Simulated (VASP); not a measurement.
Given:

```xyz
4
Lattice="1.9890 -3.4451 0.0000 1.9890 3.4451 0.0000 0.0000 0.0000 5.4379" Properties=species:S:1:pos:R:3 pbc="T T T"
Mn     0.0000     0.0000     2.7190
Mn     0.0000     0.0000     5.4379
Sb     1.9890     1.1484     1.3595
Sb     1.9890    -1.1484     4.0785
```
Starting moments (μB, in the order of the record's atoms Mn Mn Sb Sb): 2.8 2.8 -0.1 -0.1.

Level of theory: PBEsol GGA, VASP's PBE PAW potentials (set 64) (plane waves; VASP). Numerical set-up: 400 eV cut-off, Gaussian smearing of 0.050 eV, potentials Mn_pv Sb.

Q: Give the spin-up energies of bands 11 to 24 at the high-symmetry points, in eV from the Fermi level.

A: 
| band | Γ | M | K | A | L | H |
|---|---|---|---|---|---|---|
| 11 | -4.20 | -3.90 | -4.73 | -3.44 | -3.45 | -4.78 |
| 12 | -3.30 | -3.42 | -3.52 | -3.44 | -3.45 | -4.78 |
| 13 | -2.90 | -3.31 | -3.52 | -3.15 | -3.07 | -3.11 |
| 14 | -2.90 | -3.26 | -2.74 | -3.15 | -3.07 | -3.11 |
| 15 | -2.46 | -2.60 | -2.23 | -2.38 | -2.21 | -2.36 |
| 16 | -2.46 | -2.39 | -2.23 | -2.38 | -2.21 | -2.36 |
| 17 | -1.45 | -2.27 | -2.16 | -2.38 | -2.12 | -2.08 |
| 18 | -1.45 | -2.09 | -1.56 | -2.38 | -2.12 | -2.08 |
| 19 | 0.24 | -1.63 | -1.56 | -0.04 | -1.95 | -1.42 |
| 20 | 0.63 | -1.54 | -1.54 | -0.04 | -1.95 | -1.42 |
| 21 | 0.63 | -1.46 | -0.54 | 2.27 | 0.40 | -1.36 |
| 22 | 2.90 | -0.14 | -0.54 | 2.27 | 0.40 | -1.36 |
| 23 | 2.90 | 1.42 | 0.74 | 2.27 | 1.86 | 3.86 |
| 24 | 3.15 | 3.85 | 0.74 | 2.27 | 1.86 | 3.86 |

Q: Give the spin-down energies of bands 11 to 24 at the high-symmetry points, in eV from the Fermi level.

A: 
| band | Γ | M | K | A | L | H |
|---|---|---|---|---|---|---|
| 11 | -3.01 | -3.14 | -3.98 | -2.04 | -2.42 | -4.43 |
| 12 | -1.45 | -2.81 | -2.72 | -2.04 | -2.42 | -4.43 |
| 13 | -0.54 | -2.51 | -2.72 | -2.04 | -1.84 | -1.54 |
| 14 | -0.54 | -2.46 | -2.01 | -2.04 | -1.84 | -1.54 |
| 15 | -0.04 | -1.64 | -0.68 | 0.12 | 0.00 | 0.12 |
| 16 | -0.04 | 0.11 | 0.29 | 0.12 | 0.00 | 0.12 |
| 17 | 0.79 | 0.31 | 0.29 | 0.12 | 0.52 | 0.30 |
| 18 | 0.79 | 0.50 | 0.50 | 0.12 | 0.52 | 0.30 |
| 19 | 1.29 | 0.72 | 1.16 | 0.97 | 0.55 | 0.95 |
| 20 | 1.29 | 1.16 | 1.16 | 0.97 | 0.55 | 0.95 |
| 21 | 2.73 | 1.35 | 1.42 | 3.38 | 1.92 | 1.19 |
| 22 | 3.16 | 1.97 | 1.42 | 3.38 | 1.92 | 1.19 |
| 23 | 3.20 | 3.35 | 2.41 | 3.38 | 3.24 | 4.72 |
| 24 | 4.30 | 4.98 | 2.41 | 3.38 | 3.24 | 4.72 |

It has no gap at this level: it comes out as a metal or semimetal.

The compound is MnSb in the NiAs type structure. It was relaxed first, which changed the volume by -13 %.
